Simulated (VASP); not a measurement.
Enthalpies of InP started in several structure types, each of which keeps its space group, in meV/atom over the zinc blende form. Method: PBEsol GGA, VASP's PBE PAW potentials (set 64) (plane waves; VASP).

```csv
P (GPa),zinc blende,wurtzite,NiAs type,CsCl type
0,0,7,239,516
5,0,7,100,339
10,0,4,-21,176
20,0,2,-248,-124
30,0,0,-451,-395
45,0,-4,-726,-771
```

Q: Which of these forms is stable at each pressure?

A: The zinc blende form is lowest at zero pressure; NiAs type takes over from zinc blende near 9 GPa; CsCl type takes over from NiAs type near 38 GPa (by linear interpolation, static lattice, among these forms alone). Rock salt, the form that InP is known to take under pressure, is not among them, so the NiAs type's range here does not show that it is the true high-pressure phase.

Structures that changed their space group on the way, and pressures that one of them lacks, are left out.
